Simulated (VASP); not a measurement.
# LiSi2 (P6_3/mmc) in VASP: a series of runs

Runs on LiSi2. Level: PBE. Tasks: single point, relaxation of cell and atoms.

All numbers are computed with VASP 6.6.1; they aren't measurements. Logs are shortened: lines on timing, memory, paths and dates and some standing lists are left out, and cuts for length are marked.

### Step 1. Starting point

Symmetry: P6_3/mmc, No. 194, hexagonal system. The conventional cell has a = 4.281 Å, b = 4.281 Å, c = 5.646 Å, α = 90.00°, β = 90.00°, γ = 120.00°. Around Li (site symmetry -6m2) lie 12 Si at 2.76 to 2.95 Å and 2 Li at 2.82 Å. Si (site symmetry 3m) has 4 Si at 2.44 to 2.50 Å and 3 Li at 2.76 Å as nearest neighbours.

The cell was built by a generator and needn't be a form met in nature.

### Step 2. Single point, PBE

INCAR reads:

```
SYSTEM = LiSi2
  PREC = Accurate
  ENCUT = 520
  EDIFF = 1E-6
  ISMEAR = 0
  SIGMA = 0.1
  LREAL = .FALSE.
  LASPH = .TRUE.
  NELM = 60
  ALGO = Fast
  ISIF = 2
  LWAVE = .FALSE.
  LCHARG = .FALSE.
  GGA = PE
  NBANDS = 20
```

KPOINTS reads:

```
Automatic mesh
0
G
  12 12 8
  0 0 0
```

POSCAR reads:

```
LiSi2
1.0
    4.2808798830      0.0000000000      0.0000000000
   -2.1404399415      3.7073507292      0.0000000000
    0.0000000000      0.0000000000      5.6461624996
Li Si
2 4
Direct
    0.0000000000      0.0000000000      0.2500000000
    0.0000000000      0.0000000000      0.7500000000
    0.6666666667      0.3333333333      0.0341206739
    0.3333333333      0.6666666667      0.5341206739
    0.6666666667      0.3333333333      0.4658793261
    0.3333333333      0.6666666667      0.9658793261
```

Potentials or basis: VASP PAW PBE potentials, release 64 (Li_sv, Si).

On the command line:

```console
$ cat potpaw_PBE.64/Li_sv/POTCAR potpaw_PBE.64/Si/POTCAR > POTCAR
$ mpirun -np 1 vasp_std > vasp.out
```

OUTCAR:

```text
SYSTEM = LiSi2
   PREC = Accurate
   ENCUT = 520
   EDIFF = 1E-6
   ISMEAR = 0
   LREAL = .FALSE.
   LASPH = .TRUE.
   NELM = 60
   ISIF = 2
   GGA = PE

 ion  position               nearest neighbor table
   1  0.000  0.000  0.250-   3 2.76   5 2.76   3 2.76   5 2.76   3 2.76   5 2.76
   2  0.000  0.000  0.750-   4 2.76   6 2.76   4 2.76   6 2.76   4 2.76   6 2.76
   3  0.667  0.333  0.034-   5 2.44   6 2.50   6 2.50   6 2.50   1 2.76   1 2.76   1 2.76
   4  0.333  0.667  0.534-   6 2.44   5 2.50   5 2.50   5 2.50   2 2.76   2 2.76   2 2.76
   5  0.667  0.333  0.466-   3 2.44   4 2.50   4 2.50   4 2.50   1 2.76   1 2.76   1 2.76
   6  0.333  0.667  0.966-   4 2.44   3 2.50   3 2.50   3 2.50   2 2.76   2 2.76   2 2.76

  LATTYP: Found a hexagonal cell.
 ALAT       =     4.2808798830
 C/A-ratio  =     1.3189257008

  Lattice vectors:

 A1 = (   4.2808798830,   0.0000000000,   0.0000000000)
 A2 = (  -2.1404399415,   3.7073507292,   0.0000000000)
 A3 = (   0.0000000000,   0.0000000000,   5.6461624996)

Analysis of symmetry for initial positions (statically):
=====================================================================
 Subroutine PRICEL returns:
 Original cell was already a primitive cell.

 Routine SETGRP: Setting up the symmetry group for a
 hexagonal supercell.

 Subroutine GETGRP returns: Found 24 space group operations
 (whereof 12 operations were pure point group operations)
 out of a pool of 24 trial point group operations.

The static configuration has the point symmetry D_3d.
 The point group associated with its full space group is D_6h.

Analysis of symmetry for dynamics (positions and initial velocities):
=====================================================================
 Subroutine PRICEL returns:
 Original cell was already a primitive cell.

 Routine SETGRP: Setting up the symmetry group for a
 hexagonal supercell.

 Subroutine GETGRP returns: Found 24 space group operations
 (whereof 12 operations were pure point group operations)
 out of a pool of 24 trial point group operations.

The dynamic configuration has the point symmetry D_3d.
 The point group associated with its full space group is D_6h.

 Subroutine INISYM returns: Found 24 space group operations
 (whereof 12 operations are pure point group operations),
 and found     1 'primitive' translations

----------------------------------------------------------------------------------------

                                     Primitive cell

  volume of cell :      89.6087

  direct lattice vectors                    reciprocal lattice vectors
     4.280879883  0.000000000  0.000000000     0.233596837  0.134867197  0.000000000
    -2.140439941  3.707350729  0.000000000     0.000000000  0.269734393  0.000000000
     0.000000000  0.000000000  5.646162500     0.000000000  0.000000000  0.177111445

  length of vectors
     4.280879883  4.280879883  5.646162500     0.269734393  0.269734393  0.177111445

  position of ions in fractional coordinates (direct lattice)
     0.000000000  0.000000000  0.250000000
     0.000000000  0.000000000  0.750000000
     0.666666667  0.333333333  0.034120674
     0.333333333  0.666666667  0.534120674
     0.666666667  0.333333333  0.465879326
     0.333333333  0.666666667  0.965879326

  ion indices of the primitive-cell ions
   primitive index   ion index
                 1           1
                 2           2
                 3           3
                 4           4
                 5           5
                 6           6

----------------------------------------------------------------------------------------

 KPOINTS: Automatic mesh

Automatic generation of k-mesh.
 Grid dimensions read from file:
 generate k-points for:   12   12    8

 Generating k-lattice:

  Cartesian coordinates                     Fractional coordinates (reciprocal lattice)
     0.019466403  0.011238933  0.000000000     0.083333333 -0.000000000  0.000000000
     0.000000000  0.022477866  0.000000000     0.000000000  0.083333333  0.000000000
     0.000000000  0.000000000  0.022138931     0.000000000  0.000000000  0.125000000

  Length of vectors
     0.022477866  0.022477866  0.022138931

  Shift w.r.t. Gamma in fractional coordinates (k-lattice)
     0.000000000  0.000000000  0.000000000

 Subroutine IBZKPT returns following result:
 ===========================================

 Found     95 irreducible k-points:

 Following reciprocal coordinates:
            Coordinates               Weight
  0.000000  0.000000  0.000000      1.000000
  0.083333  0.000000  0.000000      6.000000
  0.166667  0.000000  0.000000      6.000000
  0.250000  0.000000  0.000000      6.000000
  0.333333  0.000000  0.000000      6.000000
  0.416667  0.000000  0.000000      6.000000
[... 16 lines left out ...]
  0.250000  0.000000  0.125000     12.000000
  0.333333  0.000000  0.125000     12.000000
 [... further k-points ...]
   k-points           NKPTS =     95   k-points in BZ     NKDIM =     95   number of bands    NBANDS=     20
   number of dos      NEDOS =    301   number of ions     NIONS =      6
   total plane-waves  NPLWV =  43008
   dimension x,y,z NGX =    32 NGY =   32 NGZ =   42
   dimension x,y,z NGXF=    64 NGYF=   64 NGZF=   84
   ions per type =               2   4
   NGX,Y,Z   is equivalent  to a cutoff of  12.43, 12.43, 12.37 a.u.
   NGXF,Y,Z  is equivalent  to a cutoff of  24.85, 24.85, 24.73 a.u.
 SYSTEM =  LiSi2
   PREC   = accura    normal or accurate (medium, high low for compatibility)
   ISTART =      0    job   : 0-new  1-cont  2-samecut
   ICHARG =      2    charge: 1-file 2-atom 10-const
   ISPIN  =      1    spin polarized calculation?
   LNONCOLLINEAR =      F non collinear calculations
   LSORBIT =      F    spin-orbit coupling
   LASPH  =      T    aspherical Exc in radial PAW
   ENCUT  =  520.0 eV  38.22 Ry    6.18 a.u.   7.96  7.96 10.50*2*pi/ulx,y,z
   NELM   =     60;   NELMIN=  2; NELMDL= -5     # of ELM steps
   EDIFF  = 0.1E-05   stopping-criterion for ELM
   LREAL  =      F    real-space projection
   EDIFFG = 0.1E-04   stopping-criterion for IOM
   NSW    =      0    number of steps for IOM
   IBRION =     -1    ionic relax: 0-MD 1-quasi-New 2-CG
   NFREE  =      0    steps in history (QN), initial steepest desc. (CG)
   ISIF   =      2    stress and relaxation
   ISYM   =      2    0-nonsym 1-usesym 2-fastsym
   POTIM  = 0.5000    time-step for ionic-motion
   TEBEG  =    0.0;   TEEND  =   0.0 temperature during run
   PSTRESS=    0.0 pullay stress
   NELECT =      22.0000    total number of electrons
   NUPDOWN=      -1.0000    fix difference up-down
   EMIN   =  10.00;   EMAX   =-10.00  energy-range for DOS
   EFERMI =   0.00;   METHOD = LEGACY
   ISMEAR =     0;   SIGMA  =   0.10  broadening in eV -4-tet -1-fermi 0-gaus
   EFERMI_NEDOS =   21; number of points for ismear=-14 and -15
   IALGO  =     68    algorithm
   IMIX   =      4    mixing-type and parameters
     AMIX     =   0.40;   BMIX     =  1.00
     AMIX_MAG =   1.60;   BMIX_MAG =  1.00
  volume/ion in A,a.u.               =      14.93       100.78
  Fermi-wavevector in a.u.,A,eV,Ry     =   1.025099  1.937156 14.297375  1.050827
  Thomas-Fermi vector in A             =   2.158921
   LORBIT       =      0    0 simple, 1 ext, 2 COOP (PROOUT), +10 PAW based schemes
   GGA     = PE    functional components
   LHFCALC =     F    Hartree Fock is set to
   AEXX    =    0.0000 exact exchange contribution
   IVDW    =     0    specifies the selected vdW correction
   LEPSILON=     F    determine dielectric tensor
   LRPA    =     F    only Hartree local field effects (RPA)
 non-spin polarized calculation
 RMM-DIIS sequential band-by-band and
 Gauss-broadening in eV      SIGMA  =   0.10
  energy-cutoff  :      520.00
  volume of cell :       89.61
 maximum number of plane-waves:      2433
 NGX is ok and might be reduce to    32
   NGX = 15   NGY = 15   NGZ = 21

 number of electron      22.0000022 magnetization

 Free energy of the ion-electron system (eV)
  ---------------------------------------------------
  ext. energy  EPLUGINS =         0.00000000
  ---------------------------------------------------
  free energy    TOTEN  =       -25.74759660 eV

  energy without entropy =      -25.74189016  energy(sigma->0) =      -25.74474338

 E-fermi :   7.0286     XC(G=0):  -9.9847

 val. band max:        7.0139671120   @ k =   0.4167   0.0000   0.2500
 cond. band min:       7.0320242633   @ k =   0.5000   0.0000   0.3750
 fundamental gap:      0.0180571513
 Fermi energy:         7.0285760126

 k-point     1 :       0.0000    0.0000    0.0000
  band No.  band energies     occupation
      1     -39.6333      2.00000
      2     -39.6177      2.00000
      3      -5.2599      2.00000
      4      -2.1137      2.00000
      5       0.2471      2.00000
      6       3.7707      2.00000
[... 12 lines left out ...]
     19      11.4466      0.00000
     20      11.9187      0.00000

 k-point     2 :       0.0833    0.0000    0.0000
  band No.  band energies     occupation
      1     -39.6333      2.00000
      2     -39.6177      2.00000
      3      -5.2007      2.00000
      4      -2.0463      2.00000
      5       0.2325      2.00000
      6       2.8795      2.00000
[... 12 lines left out ...]
     19      11.5076      0.00000
     20      11.8569      0.00000

 k-point     3 :       0.1667    0.0000    0.0000
  band No.  band energies     occupation
      1     -39.6332      2.00000
      2     -39.6176      2.00000
      3      -5.0246      2.00000
      4      -1.8451      2.00000
      5       0.1047      2.00000
      6       1.9946      2.00000
[... 12 lines left out ...]
     19      11.6923      0.00000
     20      12.4174      0.00000

 k-point     4 :       0.2500    0.0000    0.0000
  band No.  band energies     occupation
      1     -39.6332      2.00000
      2     -39.6176      2.00000
      3      -4.7380      2.00000
      4      -1.5148      2.00000
      5      -0.3606      2.00000
      6       1.5972      2.00000
[... 429 lines left out ...]
 k-point    23 :       0.2500    0.0000    0.1250
  band No.  band energies     occupation
      1     -39.6326      2.00000
      2     -39.6182      2.00000
      3      -4.6730      2.00000
      4      -1.8813      2.00000
      5      -0.1174      2.00000
      6       1.8930      2.00000
[... 12 lines left out ...]
     19      11.7665      0.00000
     20      13.5280      0.00000

 k-point    24 :       0.3333    0.0000    0.1250
  band No.  band energies     occupation
      1     -39.6325      2.00000
      2     -39.6182      2.00000
      3      -4.2938      2.00000
      4      -1.5493      2.00000
      5      -0.8134      2.00000
      6       1.9222      2.00000
[... 12 lines left out ...]
     19      12.6626      0.00000
     20      14.0268      0.00000

 [... further k-points ...]
[... 5 lines left out ...]
  --------------------------------------------------------------------------------------
  -------------------------------------------------------------------------------------
  Total       -0.0603420     -0.0603420     -0.0510670     -0.0000000      0.0000000      0.0000000
  in kB       -1.0788975     -1.0788975     -0.9130640     -0.0000000      0.0000000      0.0000000
  external PRESSURE =      -1.0236197 kB  Pullay stress =       0.0000000 kB

 VOLUME and BASIS-vectors are now :
 -----------------------------------------------------------------------------
  energy-cutoff  :      520.00
  volume of cell :       89.61
      direct lattice vectors                 reciprocal lattice vectors
     4.280879883  0.000000000  0.000000000     0.233596837  0.134867197  0.000000000
    -2.140439941  3.707350729  0.000000000     0.000000000  0.269734393  0.000000000
     0.000000000  0.000000000  5.646162500     0.000000000  0.000000000  0.177111445

 POSITION                                       TOTAL-FORCE (eV/Angst)
 -----------------------------------------------------------------------------------
      0.00000      0.00000      1.41154        -0.000000      0.000000      0.000000
      0.00000      0.00000      4.23462         0.000000     -0.000000      0.000000
      2.14044      1.23578      0.19265         0.000000      0.000000      0.004693
     -0.00000      2.47157      3.01573        -0.000000      0.000000      0.004693
      2.14044      1.23578      2.63043         0.000000     -0.000000     -0.004693
     -0.00000      2.47157      5.45351        -0.000000     -0.000000     -0.004693
 -----------------------------------------------------------------------------------
    total drift:                               -0.000000      0.000000      0.000000

  FREE ENERGIE OF THE ION-ELECTRON SYSTEM (eV)
  ---------------------------------------------------
  free  energy   TOTEN  =       -25.7475966003 eV

  energy  without entropy=      -25.7418901603  energy(sigma->0) =      -25.74474338
```

It took 2.4 min on 1 thread of Intel Xeon 6975P-C (Granite Rapids), shared host; peak memory 0.27 GiB.

What came out:

```yaml
Free_energy: -25.7476 eV
Largest_force: 0.005 eV/Å
Band_gap_on_the_k_mesh: none (metal or under the smearing width)
```

Forces in eV/Å, atoms in the order of the input:
```
Li   0.000  0.000  0.000
Li   0.000  0.000  0.000
Si   0.000  0.000  0.005
Si   0.000  0.000  0.005
Si   0.000  0.000 -0.005
Si   0.000  0.000 -0.005
```

Levels at points of the mesh, in eV from the Fermi level:
| k point | band 7 | band 8 | band 9 | band 10 | band 11 | band 12 | band 13 | band 14 | band 15 | band 16 |
| --- | --- | --- | --- | --- | --- | --- | --- | --- | --- | --- |
| (0.00, 0.00, 0.00) | -3.26 | -2.80 | -0.92 | -0.92 | -0.80 | -0.80 | -0.06 | 1.06 | 2.60 | 2.60 |
| (0.50, 0.00, 0.00) | -5.06 | -4.78 | -3.23 | -1.98 | -1.96 | 0.23 | 1.53 | 3.61 | 5.28 | 5.77 |
| (0.00, 0.00, 0.50) | -2.37 | -2.37 | -2.37 | -2.37 | -1.07 | -1.07 | 0.26 | 0.26 | 0.26 | 0.26 |
| (0.50, 0.00, 0.50) | -3.80 | -3.80 | -2.02 | -2.02 | -0.35 | -0.35 | 1.65 | 1.65 | 4.90 | 4.90 |

Caveat: the cutoff is under 1.25 times the usual one of these potentials, so pressure, stress and relaxed cells hold a basis-set (Pulay) error.

### Step 3. Relaxation of cell and atoms, PBE

This run uses another cell than the first one, of 15.00 Å³/atom, 1.004 times its volume.

INCAR reads:

```
ALGO = Fast
EDIFF = 1E-6
EDIFFG = -0.01
ENCUT = 600
GGA = PE
IBRION = 2
ISIF = 3
ISMEAR = 0
LASPH = T
LCHARG = F
LREAL = F
LWAVE = F
NELM = 60
NSW = 100
PREC = Accurate
SIGMA = 0.1
```

KPOINTS reads:

```
k-points
0
Gamma
  12 12 8
```

POSCAR reads:

```
LiSi2
1.0
    4.2771290375      0.0000000000      0.0000000000
   -2.1385645188      3.7041024018      0.0000000000
    0.0000000000      0.0000000000      5.6797281617
Li Si
2 4
Direct
    0.0000000000      0.0000000000      0.2500000000
    0.0000000000      0.0000000000      0.7500000000
    0.6666666667      0.3333333333      0.0344407006
    0.3333333333      0.6666666667      0.5344407006
    0.6666666667      0.3333333333      0.4655592994
    0.3333333333      0.6666666667      0.9655592994
```

Potentials or basis: VASP PAW PBE potentials, release 64 (Li_sv, Si).

On the command line:

```console
$ cat potpaw_PBE.64/Li_sv/POTCAR potpaw_PBE.64/Si/POTCAR > POTCAR
$ mpirun -np 1 vasp_std > vasp.out
```

Run time: 5.2 min. Hardware: 1 thread of Intel Xeon 6975P-C (Granite Rapids), shared host; peak memory 0.33 GiB.

It converged, with:

```
Free energy                            : -25.7477 eV
Relaxed volume                         : 14.92 Å³/atom
Relaxed cell                           : a = 4.277 Å, b = 4.277 Å, c = 5.649 Å, α = 90.00°, β = 90.00°, γ = 120.00°
Space group after relaxing (to 0.05 Å) : P6_3/mmc (No. 194)
Energy gained by relaxing              : 0.2 meV/atom
Ionic steps                            : 6
Pressure after relaxing                : 0.0 GPa
Largest force after relaxing           : 0.004 eV/Å
Band gap on the k mesh                 : none (metal or under the smearing width)
```

Forces on the atoms (eV/Å):
```
Li   0.000  0.000  0.000
Li   0.000  0.000  0.000
Si   0.000  0.000 -0.004
Si   0.000  0.000 -0.004
Si   0.000  0.000  0.004
Si   0.000  0.000  0.004
```

The path:
| step | energy change (eV) | largest force (eV/Å) | pressure (GPa) | volume (Å³) |
| --- | --- | --- | --- | --- |
| 1 | 0.0000 | 0.0568 | -0.35 | 89.98 |
| 2 | -0.0013 | 0.0248 | 0.03 | 89.56 |
| 3 | -0.0013 | 0.0169 | -0.01 | 89.60 |
| 4 | -0.0013 | 0.0152 | -0.02 | 89.61 |
| 5 | -0.0014 | 0.0118 | -0.01 | 89.58 |
| 6 | -0.0015 | 0.0036 | 0.00 | 89.51 |

Final structure:
```xyz
6
Lattice="4.2773 0.0000 0.0000 -2.1387 3.7043 0.0000 0.0000 0.0000 5.6492" Properties=species:S:1:pos:R:3 pbc="T T T"
Li    0.0000    0.0000    1.4123
Li    0.0000    0.0000    4.2369
Si    2.1387    1.2348    0.1943
Si    0.0000    2.4695    3.0189
Si    2.1387    1.2348    2.6303
Si    0.0000    2.4695    5.4549
```

Levels at points of the mesh, in eV from the Fermi level:
| k point | band 8 | band 9 | band 10 | band 11 | band 12 | band 13 | band 14 | band 15 |
| --- | --- | --- | --- | --- | --- | --- | --- | --- |
| (0.00, 0.00, 0.00) | -2.79 | -0.92 | -0.92 | -0.81 | -0.81 | -0.07 | 1.06 | 2.59 |
| (0.50, 0.00, 0.00) | -4.78 | -3.24 | -1.98 | -1.95 | 0.23 | 1.52 | 3.59 | 5.29 |
| (0.00, 0.00, 0.50) | -2.38 | -2.38 | -2.38 | -1.06 | -1.06 | 0.26 | 0.26 | 0.26 |
| (0.50, 0.00, 0.50) | -3.81 | -2.04 | -2.04 | -0.36 | -0.36 | 1.63 | 1.63 | 4.89 |

Caveat: the cutoff is under 1.25 times the usual one of these potentials, so pressure, stress and relaxed cells hold a basis-set (Pulay) error.

(Continued in part 2 of 2.)
